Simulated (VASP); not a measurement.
RbBr (space group Fm-3m): the measured cell of entry 9009737 of the Crystallography Open Database is

```yaml
crystal:
  lattice:
    - [0.00000, 3.43840, 3.43840]
    - [3.43840, 0.00000, 3.43840]
    - [3.43840, 3.43840, 0.00000]
  atoms:
    - { symbol: Rb, position: [0.00000, 0.00000, 0.00000] }
    - { symbol: Br, position: [0.50000, 0.50000, 0.50000] }
```

Calculation: PBE GGA with D3 dispersion (Becke-Johnson damping), VASP's PBE PAW potentials (set 64) (plane waves; VASP 6.6.1). Numerical set-up: 400 eV cut-off, 8×8×8 Γ-centred mesh, tetrahedra with Blöchl corrections, potentials Rb_sv Br.

The calculation is for a static lattice at zero pressure; the measurement, whose temperature isn't given here, holds thermal and zero-point expansion. The entry's conditions were not checked, so it may have been measured under pressure.

### Question
How far does the relaxed conventional cell lie from the measured one?

### Answer

|  | measured | computed | difference |
|---|---|---|---|
| a (Å) | 6.877 | 6.881 | +0.1 % |
| V (Å³/atom) | 40.65 | 40.73 | +0.2 % |

The structure comes from a measured RbBr entry (Fm-3m) of the Crystallography Open Database, whose conditions weren't checked. It was relaxed first. Symmetry was kept, so distortions that lower it aren't found.
